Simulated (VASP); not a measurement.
Calculation: PBE GGA with D3 dispersion (Becke-Johnson damping), VASP's PBE PAW potentials (set 64) (plane waves; VASP 6.6.1).

VASP input:

INCAR:
```
# general
SYSTEM   =  WSe2, 3 layers
PREC     =  Normal
ENCUT    =  400
LREAL    =  .FALSE.   # projection in real space or not
LASPH    =  .TRUE.   # aspherical one-centre terms
SYMPREC  =  1E-4

# electronic loop
EDIFF    =  1E-6   # SCF stop (eV)
NELM     =  100   # most electronic steps
NELMIN   =  4
ALGO     =  Normal   # blocked Davidson
LMAXMIX  =  6   # l cut-off of mixed one-centre charges

# smearing
ISMEAR   =  0
SIGMA    =  0.05   # width (eV)

# functional
GGA      =  PE   # PBE
IVDW     =  12   # D3, Becke-Johnson

# output
LWAVE    =  .TRUE.
LCHARG   =  .FALSE.
LORBIT   =  11
LVHAR    =  .TRUE.
```

**KPOINTS**
```
kpoints
0
Gamma
12 12 1
0 0 0
```

### POSCAR
```
WSe2, 3 layers
3.2785690
  1.0000001455   0.0000000000   0.0000000000
 -0.5000000727   0.8660254304   0.0000000000
  0.0000000000   0.0000000000   9.8615816840
W Se
3 6
direct
  0.6666670000   0.3333330000   0.2994506253
  0.6666670000   0.3333330000   0.7005493747
  0.3333330000   0.6666670000   0.5000000000
  0.3333330000   0.6666670000   0.3515308216
  0.3333330000   0.6666670000   0.2473710272
  0.6666670000   0.3333330000   0.5520777390
  0.3333330000   0.6666670000   0.7526289728
  0.3333330000   0.6666670000   0.6484691784
  0.6666670000   0.3333330000   0.4479222610
```

POTCAR, in this order: W Se (PBE.64 set). Program: vasp_std. Read from the step before: WAVECAR.

**Question.** What will the output report for the number of irreducible k-points (NKPTS), largest plane-wave count, number of space-group operations, FFT grid (NGX, NGY, NGZ)?

**Answer.** 
The number of irreducible k-points (NKPTS) is 19 and the largest plane-wave count is 5541. The number of space-group operations is 12. The FFT grid (NGX, NGY, NGZ) is 16 × 16 × 160.

The cell is a sheet with vacuum, built from WSe2 (2H layered).
